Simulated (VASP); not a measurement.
VASP runs on PtS$_{2}$ (space group P-3m1) share one base input (PBE GGA, plane waves, VASP's PBE PAW potentials (set 64)) and change the settings named in each case.

File KPOINTS:
```
kpoints
0
Gamma
 6 6 3
```

**POSCAR**
```
PtS2
11.0553320
  0.3170177069   0.0000000000   0.0000000000
 -0.1585088535   0.2745453506   0.0000000000
  0.0000000000   0.0000000000   0.5000000000
Pt S
1 2
direct
  0.0000000000   0.0000000000   0.0000000000
  0.6666670000   0.3333330000   0.7796600000
  0.3333330000   0.6666670000   0.2203400000
```

INCAR:
```
! general
SYSTEM   =  PtS2
PREC     =  Accurate
ENCUT    =  300
LREAL    =  F
LASPH    =  T

! electronic loop
EDIFF    =  1E-6
NELM     =  100
ALGO     =  Normal
LMAXMIX  =  6

! smearing
ISMEAR   =  -1
SIGMA    =  0.05

! functional
GGA      =  PE

! ions
ISIF     =  2

! output
LWAVE    =  F
LCHARG   =  F
```

POTCAR, in this order: Pt S (PBE.64 set). Program: vasp_std.

The input is changed, and against the base run the pressure falls by 6.83 GPa; the largest force decreases by 0.473 eV/Å; the band gap decreases by 0.13 eV. What was changed between the two runs?
A. GGA removed, POTCAR Pt S (LDA.64 set)
B. GGA_COMPAT = .FALSE., LNONCOLLINEAR = .TRUE., LSORBIT = .TRUE., MAGMOM = 0.0 0.0 0.0 0.0 0.0 0.0 0.0 0.0 0.0, program vasp_ncl
C. KPOINTS 1×1×1 Γ-centred mesh

A, GGA removed, POTCAR Pt S (LDA.64 set)

At this cut-off the stress carries a Pulay error, which pulls relaxed volumes low. Unless said otherwise, spin-orbit coupling is left out, though it shifts the bands of the heavy elements here.

The structure comes from a computed database's PtS2 entry; how it stands against other phases isn't given here. The cell was not relaxed at this level, forces remain on its atoms, and it may have been scaled.
